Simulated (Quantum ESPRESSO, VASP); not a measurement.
The input files of a VASP run:

### KPOINTS
```
Automatic mesh
0
Gamma
2 2 2
0 0 0
```

### INCAR
```
! general
SYSTEM  = GeP3
PREC    = Accurate
ENCUT   = 300
LREAL   = .FALSE.   ! projection in real space or not
LASPH   = .TRUE.   ! aspherical one-centre terms

! electronic loop
EDIFF   = 1E-6   ! SCF stop (eV)
NELM    = 100
ALGO    = Normal   ! blocked Davidson
LMAXMIX = 4

! smearing
ISMEAR  = -1   ! Fermi-Dirac
SIGMA   = 0.136

! functional
GGA     = PS   ! PBEsol

! ions
ISIF    = 2   ! forces and stress, cell fixed

! output
LWAVE   = .FALSE.
LCHARG  = .FALSE.
```

### POSCAR
```
GeP3
1.0
  3.5694600000   2.0608280000   3.4853470000
 -3.5694600000   2.0608280000   3.4853470000
  0.0000000000  -4.1216560000   3.4853470000
Ge P
2 6
Direct
  0.7365300000   0.7365300000   0.7365300000
  0.2634700000   0.2634700000   0.2634700000
  0.2106850000   0.2106850000   0.7317700000
  0.7893150000   0.7893150000   0.2682300000
  0.7317700000   0.2106850000   0.2106850000
  0.2682300000   0.7893150000   0.7893150000
  0.2106850000   0.7317700000   0.2106850000
  0.7893150000   0.2682300000   0.7893150000
```

POTCAR, in this order: Ge_d P (PBE.64 set). Program: vasp_std.

Q: Write an input for Quantum ESPRESSO that does the same calculation.

A: One input that does it (PBEsol, PSlibrary ultrasoft (PBE) pseudopotentials):
```
&control
 calculation = 'scf',
 prefix = 'pwscf',
 outdir = './out',
 pseudo_dir = './',
 verbosity = 'high',
 tprnfor = .true.,
 tstress = .true.,
/
&system
 ibrav = 0,
 nat = 8,
 ntyp = 2,
 ecutwfc = 40,
 ecutrho = 240,
 occupations = 'smearing',
 smearing = 'fd',
 degauss = 0.0099958,
 input_dft = 'pbesol',
/
&electrons
 conv_thr = 1.0d-10,
/
ATOMIC_SPECIES
Ge    72.6300  Ge.pbe-n-rrkjus_psl.1.0.0.UPF
P     30.9738  P.pbe-n-rrkjus_psl.1.0.0.UPF
CELL_PARAMETERS angstrom
   3.5694594008     2.0608283459     3.4853470000
  -3.5694594008     2.0608283459     3.4853470000
   0.0000000000    -4.1216566919     3.4853470000
ATOMIC_POSITIONS crystal
Ge    0.7365300000    0.7365300000    0.7365300000
Ge    0.2634700000    0.2634700000    0.2634700000
P     0.2106850000    0.2106850000    0.7317700000
P     0.7893150000    0.7893150000    0.2682300000
P     0.7317700000    0.2106850000    0.2106850000
P     0.2682300000    0.7893150000    0.7893150000
P     0.2106850000    0.7317700000    0.2106850000
P     0.7893150000    0.2682300000    0.7893150000
K_POINTS automatic
2 2 2  0 0 0
```
The two runs describe the same crystal, functional and task. Each code takes its own potentials, basis and convergence tests.

The structure comes from a computed database's GeP3 entry (R-3m); how it stands against other phases isn't given here. The cell was not relaxed at this level, and it may have been scaled.
